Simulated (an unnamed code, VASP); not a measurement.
## P (blue phosphorene bilayer, AA'): VASP beside the unnamed code

One calculation is typed for both programs; each brings its own data sets. How far apart do they land? Of the first pair: The structure shown is the start of the unnamed-code relaxation below; VASP solves that cell, so the two are compared at the walk's first step.

Method: plane waves, with VASP 6.6.1 beside it; PBE with D3(BJ), in the unnamed code.

### 1. The starting structure

The cell holds 4 atoms: 4 P. Cell: a = 3.280 Å, b = 3.280 Å, c = 42.380 Å, α = 90.0°, β = 90.0°, γ = 120.0°. Vacuum lies along c.

### 2. The unnamed code: relaxation, PBE with D3(BJ)

The unnamed code runs on its default PAW (the set named soft_2) files.

The two programs are compared at the cell with which this relaxation starts, whose forces are those of its first step.

The input, input.yaml:

```yaml
crystal:
  lattice:
    - [3.28, 0.0, 0.0]
    - [-1.64, 2.8405633244, 0.0]
    - [0.0, 0.0, 42.3799999985]
  atoms:
    - { symbol: P, position: [0.6666666667, 0.3333333333, 0.4329872582] }
    - { symbol: P, position: [0.3333333333, 0.6666666667, 0.4622463426] }
    - { symbol: P, position: [0.3333333333, 0.6666666667, 0.5377536574] }
    - { symbol: P, position: [0.6666666667, 0.3333333333, 0.5670127418] }
  periodic: [true, true, false]
kpoints:
  mp_grid: { grid: [12, 12, 1] }
hamiltonian:
  xc: pbe
  dispersion: d3bj
scf:
  occupations: { method: fermi_dirac, width: 0.05 }
  convergence: { dr2_threshold: 1.0e-09 }
relax:
  f_tol: 0.004
  max_steps: 90
  cell: {}
output:
  write_potential: true
  write_density: true
  volumetric_format: npy
```

Command:

```bash
$ dft run input.yaml --threads 2 --pin off --max-ram 4096MiB --backend cpu --events-out ev --progress --plain --runs-dir out
```

Numbers of over 12 decimals in the logs are rounded to 6 here.

Output:

```text
Warning: relax.cell: scf.convergence.dr2_threshold = 1e-9 eV is looser than the 1.62692628179e-10 eV advised for a relaxation that steers and ends on the stress (1e-10 eV for each atom of the cell: 4, times the square of relax.cell.stress_2d_tol = 0.05 N/m over 15.7 Å (the atoms' height at the walk's start and 5 Å past either face), 3.189e-2 GPa, over a crystal's default 0.05). What an SCF threshold leaves in a stress goes as its square root, and in the free energy as the threshold itself, and one threshold admits the most on a small cell: [figures from the program's tests cut] Set scf.convergence.dr2_threshold to 1.62692628179e-10 eV or tighter. [rest of the remark cut]
Engine: dft, x86_64-unknown-linux-gnu
Pseudopotentials: kind: paw
Pseudopotential: P, paw, valence charge 5, recommended cutoff 420 eV (normal), P.paw
Functional definition: PBE
  parameter kappa = 0.804
  parameter beta = 0.066725
  exchange = pbe_x(kappa = kappa, mu = beta*pi^2/3)
  correlation = pbe_c(beta = beta)
Crystal: 4 atoms, lattice volume = 394.856 Å³
Basis set: ecut = 420 eV, 7881 PW (Γ), exchange–correlation on 48×48×576 points (8 copies of the dense FFT grid, shifted against one another)
Bands: 14, of which v1, the nominal top of the filled ones, is band 10 counted from 1 (9 counted from 0)
Symmetry: 12 space group operations
Space group: P-6m2 (ITA 187), of the structure as read, at distance tolerance 7.3e-5 Å
k-points: 19 of 144 (time reversal used)
Non-local potential: P, projectors of the file, l = 0: 2, l = 1: 2, l = 2: 2
PAW form: soft (Blöchl's): semilocal exchange-correlation on the pseudo side does not see the compensation charge
PAW one-centre angular grid: P, 110 points (default); XC on 64 Gauss nodes
Initial density: superposition of atomic densities (neutral atoms: chi_scale 0, normalization atom), corrected by the library's trained network
Initial wavefunctions: pseudopotential atomic-orbital guess
Functional: x = pbe(κ = 0.804, μ = 0.219515), c = pbe(β = 0.066725)
SCF iter   1: F=—  HF=-3023.463046 eV  |F-HF|=—  |Δ(HF+E_count)|=         —  Δρ=1.33e-3  dr2=5.68e-2  ethr=1.77e-3  ⟨swp⟩=13.1  Hψ=2867  notcnv=0
preconditioner: auto → Resta (q_TF=auto, 1.660 Å⁻¹)  ε∞=1.9  [insulator: Δε(μ)=0.741 eV  Ē_g=8.738 eV  σ=0.050 eV  W_gap=1.00  n_scr=22 (ndim 8)  ℏωp=8.4 eV  f_vac=0.760  D(μ)=0.00/eV (n_scr^D=0)  ε∞_Penn≈1.9  vacuum switching on, ρ_ref=5.5e-3 e/Å³]
SCF iter   2: F=—  HF=-3023.463430 eV  |F-HF|=—  |Δ(HF+E_count)|=   3.84e-4  Δρ=1.69e-3  dr2=5.72e-2  ethr=2.84e-4  ⟨swp⟩=4.3  Hψ=724  notcnv=0
SCF iter   3: F=—  HF=-3023.456242 eV  |F-HF|=—  |Δ(HF+E_count)|=   7.19e-3  Δρ=5.70e-4  dr2=2.73e-3  ethr=2.84e-4  ⟨swp⟩=2.6  Hψ=455  notcnv=0
SCF iter   4: F=—  HF=-3023.456459 eV  |F-HF|=—  |Δ(HF+E_count)|=   2.17e-4  Δρ=1.56e-4  dr2=9.97e-5  ethr=1.36e-5  ⟨swp⟩=3.2  Hψ=575  notcnv=0
SCF iter   5: F=—  HF=-3023.456513 eV  |F-HF|=—  |Δ(HF+E_count)|=   5.43e-5  Δρ=3.82e-5  dr2=8.84e-6  ethr=4.98e-7  ⟨swp⟩=2.9  Hψ=544  notcnv=0
SCF iter   6: F=—  HF=-3023.456518 eV  |F-HF|=—  |Δ(HF+E_count)|=   4.75e-6  Δρ=8.59e-6  dr2=2.28e-7  ethr=4.42e-8  ⟨swp⟩=3.2  Hψ=597  notcnv=0
SCF iter   7: F=—  HF=-3023.456527 eV  |F-HF|=—  |Δ(HF+E_count)|=   8.73e-6  Δρ=1.39e-6  dr2=9.05e-9  ethr=1.14e-9  ⟨swp⟩=3.1  Hψ=573  notcnv=0
SCF iter   8: F=-3023.456527 eV  HF=-3023.456527 eV  |F-HF|=8.26e-10  |Δ(HF+E_count)|=   2.69e-8  Δρ=3.19e-7  dr2=4.07e-10  ethr=5.00e-12  ⟨swp⟩=12.9  Hψ=2404  notcnv=0
SCF 1 converged in 8 iterations: F = -3023.456527 eV  dr2 = 4.07e-10
  greatest PAW one-centre occupation: 0.821 electrons in one spin orbital (limit 2), on the P atom at site 2 (counted from 0), in its partial waves of l = 0
relax step   1: F+E_penalty+E_count = -3023.45652683 eV  Δ(F+E_penalty+E_count) = +0.000e0 eV  max|allowed force component| = 4.383e-1 eV/Å  Δτ_max = 0.0000 Å  P = -1.377 N/m  Ω = 394.856 Å³  fix = [c, alpha, beta]  reactions: c -0.000 N/m  (8 SCF iters, accepted)
[...]
relax step   7: F+E_penalty+E_count = -3023.60017893 eV  Δ(F+E_penalty+E_count) = -2.393e-5 eV  max|allowed force component| = 1.494e-3 eV/Å  Δτ_max = 0.0029 Å  P = -0.016 N/m  Ω = 387.766 Å³  energy of the carried Pulay correction = +1.885e-4 eV  fix = [c, alpha, beta]  reactions: c -0.000 N/m  (7 SCF iters, accepted)
[...]
relax step   8: F+E_penalty+E_count = -3023.60002202 eV  Δ(F+E_penalty+E_count) = +1.569e-4 eV  max|allowed force component| = 1.544e-3 eV/Å  Δτ_max = 0.0000 Å  P = -0.022 N/m  Ω = 387.766 Å³  fix = [c, alpha, beta]  reactions: c -0.000 N/m  stress off target by 2.20e-2 N/m on what of the cell is left free  SCF on the basis re-selected at this cell (its energy is not comparable with the rows above)  (5 SCF iters)
basis re-selected at this cell: Δ(F+E_penalty+E_count) = +1.569e-4 eV, ΔP = -0.006 N/m vs the last step (what re-selecting the basis moved, of the pressure what is left beyond the Pulay correction that the steps carried, after the strain that the cell walked since its last selection, with what the two solves' SCF thresholds leave and, on support functions, any second-order correction that the steps lacked; it is no m [...]
WARN: The output density's exchange-correlation potential varies sharply where the density is thin. Do not read a vacuum level from v_tot or v_xc, or from such a field of the output density. On a cell that repeats whose density bears no net charge and no dipole along the vacuum's axis use v_es (v_loc + v_h of the components); under efield.dipole_correction with no amplitude use v_es + v_field, which holds any externa [...]
SCF converged after 5 iterations
Free energy (F): -3023.600022 eV
Harris-Foulkes:  -3023.600022 eV  (|F-HF|=1.61e-10)
Internal energy: -3023.600022 eV  (E = F + TS)
E sigma→0 (E₀):  -3023.600022 eV
Entropy (-TS):   -0.000000 eV (-0.000 meV/atom)
Fermi energy:    -5.093337 eV
--- Per-component energies (eV) ---
  E_band       = -228.135652
  E_kinetic    = 278.726882
  E_local      = -29977.336596  (includes V_loc(G=0)·N_el)
  E_nonlocal   = 136.111425
  E_hartree    = 14802.625415
  E_xc         = -244.264365
  E_vxc        = -240.707630  (∫ρ·V_xc dr)
  E_paw        = -2277.387549  (= ΣΔE_a)
  E_vpaw       = -30.179618  (= ΣTr[D̂ρ^β])
  E_aug_tail   = 0.000013  (compensation charges beyond the density's cutoff)
  E_ewald      = 14258.915781
  E_disp       = -0.991028  (pairwise vdW)
  E_smearing   = -0.000000  (= −TS)
  E_closure    = 0.000000  (closes the sum)
  Σ components = -3023.600022   (vs F -3023.600022, Δ=0.00e0)
--- Forces (eV/Å), atoms counted from 1 ---
  atom   1  P     -0.00000000     0.00000000    -0.00154360
  atom   2  P     -0.00000000    -0.00000000     0.00102692
  atom   3  P     -0.00000000    -0.00000000    -0.00102692
  atom   4  P     -0.00000000     0.00000000     0.00154360
  max |Σ_I F_I| component: 1.48e-16 eV/Å
--- 2D stress c σ (N/m, compression-positive) ---
       -0.021997       0.000000       0.000000
        0.000000      -0.021997       0.000000
        0.000000       0.000000       0.000000
  P = ½ c Tr σ = -0.0220 N/m
--- Band table (eV; the first three rows and the last of 19) ---
  k-point 0: bands = [... 6 lower, -6.2054, -6.1952, -6.1952, -6.1744, -2.1870, -2.1870, -2.1783, -2.1574]
  k-point 1: bands = [... 6 lower, -7.0137, -6.4637, -6.4530, -6.1126, -2.5016, -2.4552, -1.8624, -1.8284]
  k-point 2: bands = [... 6 lower, -7.0180, -7.0066, -6.8242, -5.9697, -3.2116, -3.1276, -1.2227, -1.1697]
  k-point 18: bands = [... 6 lower, -8.1776, -7.9570, -7.8867, -7.6976, -4.2252, -3.9233, -1.0335, -0.9544]
  the weakly bound empty levels are not read free of the cell's end (no_gap_told)
--- Relaxed structure (7 steps of the walk, 6 accepted, 1 SCFs on fresh bases) ---
  F+E_penalty+E_count = -3023.60002202 eV   max|allowed force component| = 1.544e-3 eV/Å   (the final SCF, on the basis selected at the relaxed cell)
  cell:  # Å, volume = 387.7662 Å³
    - [3.250418, 0.0, 0.0]
    - [-1.625209, 2.814944, 0.0]
    - [0.0, 0.0, 42.3799999985]
  atoms:
    - { symbol: P, position: [0.666667, 0.333333, 0.424344] }
    - { symbol: P, position: [0.333333, 0.666667, 0.453750] }
    - { symbol: P, position: [0.333333, 0.666667, 0.546250] }
    - { symbol: P, position: [0.666667, 0.333333, 0.575656] }
```

It took 1.9 min on 2 threads of Intel Xeon at 2.50GHz (Skylake/Cascade Lake), shared host; peak memory 0.56 GiB.

### 3. VASP: single point, PBE with D3(BJ), start cell, pair 1

The same cell, functional, mesh and smearing now go to VASP, with its own data sets.

Lines of VASP's logs that name or quote its potential files are left out.

The input, INCAR:

```
SYSTEM = P
PREC = Accurate
ENCUT = 400
EDIFF = 1E-06
NELM = 120
ISMEAR = -1
SIGMA = 0.05
LREAL = .FALSE.
ALGO = Normal
GGA = PE
IVDW = 12
NBANDS = 16
LORBIT = 11
LWAVE = .FALSE.
LCHARG = .FALSE.
ISIF = 2
LDIPOL = .TRUE.
IDIPOL = 3
DIPOL = 0.5 0.5 0.5
LVHAR = .TRUE.
LASPH = .TRUE.
GGA_COMPAT = .FALSE.
EFERMI = MIDGAP
NELMDL = -8
```

The input, POSCAR:

```
P
1.0
    3.2800000000      0.0000000000      0.0000000000
   -1.6400000000      2.8405630000      0.0000000000
    0.0000000000      0.0000000000     42.3800000000
P
4
Direct
    0.6666666080      0.3333332160      0.4329872581
    0.3333332747      0.6666665493      0.4622463426
    0.3333332747      0.6666665493      0.5377536574
    0.6666666080      0.3333332160      0.5670127419
```

The input, KPOINTS:

```
Automatic mesh
0
Gamma
12 12 1
0 0 0
```

The projector-augmented-wave data sets are P (PBE family, release 64).

Command:

```bash
$ mpirun -np 1 vasp_std
```

Output:

```text
[banner, memory and clock lines left out]
running    1 mpi-ranks, on    1 nodes
 distrk:  each k-point on    1 cores,    1 groups
 distr:  one band on    1 cores,    1 groups

 POSCAR found type information on POSCAR P
 POSCAR found :  1 types and       4 ions
 LDA part: xc-table for (Slater+PW92), standard interpolation
 POSCAR, INCAR and KPOINTS ok, starting setup
 FFT: planning ... GRIDC
 FFT: planning ... GRID_SOFT
 FFT: planning ... GRID
 WAVECAR not read
 entering main loop
       N       E                     dE             d eps       ncg     rms          rms(c)
DAV:   1     0.134914015564E+03    0.13491E+03   -0.52617E+03   608   0.682E+02
DAV:   2    -0.603032858753E+01   -0.14094E+03   -0.12930E+03   984   0.140E+02
DAV:   3    -0.211012118933E+02   -0.15071E+02   -0.15007E+02   824   0.599E+01
DAV:   4    -0.214009169288E+02   -0.29971E+00   -0.29897E+00   896   0.108E+01
DAV:   5    -0.214093156208E+02   -0.83987E-02   -0.83926E-02   896   0.168E+00
DAV:   6    -0.214096056638E+02   -0.29004E-03   -0.29003E-03   952   0.281E-01
DAV:   7    -0.214096118287E+02   -0.61649E-05   -0.61646E-05   920   0.361E-02
DAV:   8    -0.214096121042E+02   -0.27558E-06   -0.27561E-06   784   0.610E-03    0.997E+00
DAV:   9    -0.212680484157E+02    0.14156E+00   -0.84621E-02   792   0.152E+00    0.590E+00
DAV:  10    -0.212095790052E+02    0.58469E-01   -0.16180E-01   808   0.213E+00    0.312E-01
DAV:  11    -0.212105911302E+02   -0.10121E-02   -0.13081E-02   776   0.689E-01    0.147E-01
DAV:  12    -0.212107110097E+02   -0.11988E-03   -0.51112E-04   992   0.136E-01    0.105E-01
DAV:  13    -0.212108109443E+02   -0.99935E-04   -0.22610E-04   760   0.809E-02    0.575E-02
DAV:  14    -0.212108503789E+02   -0.39435E-04   -0.47087E-05   816   0.438E-02    0.171E-02
DAV:  15    -0.212108603832E+02   -0.10004E-04   -0.13176E-06   736   0.689E-03    0.763E-03
DAV:  16    -0.212108924623E+02   -0.32079E-04   -0.15125E-05   736   0.187E-02    0.480E-03
DAV:  17    -0.212109005918E+02   -0.81295E-05   -0.52618E-07   696   0.392E-03    0.309E-03
DAV:  18    -0.212109292142E+02   -0.28622E-04   -0.35875E-06   624   0.541E-03    0.338E-03
DAV:  19    -0.212109352756E+02   -0.60614E-05   -0.29046E-07   680   0.170E-03    0.135E-03
DAV:  20    -0.212109421951E+02   -0.69195E-05   -0.23146E-07   600   0.145E-03    0.101E-03
DAV:  21    -0.212109458443E+02   -0.36492E-05   -0.93400E-08   584   0.102E-03    0.294E-04
DAV:  22    -0.212109500029E+02   -0.41586E-05   -0.75233E-08   576   0.802E-04    0.187E-04
DAV:  23    -0.212109504414E+02   -0.43851E-06   -0.42717E-09   472   0.266E-04
   1 F= -.22274528E+02 E0= -.22274493E+02  d E =-.702474E-04
```

(Part 1 of 2 ends here.)

[Lines on the potential files, build, host, timing and source positions are cut from VASP's logs without a mark.]

[Logs are printed without paths, hosts, clocks, repeated set-up lines and the standing remarks that a program may print on its own settings, such as how far it seeks lower states.]

[Hosts, paths, dates, database ids (printed as entryN), source tags and the programs' standing remarks are cut or masked in the printed files.]

[VASP runs that did not converge can be left out without a line of their own.]
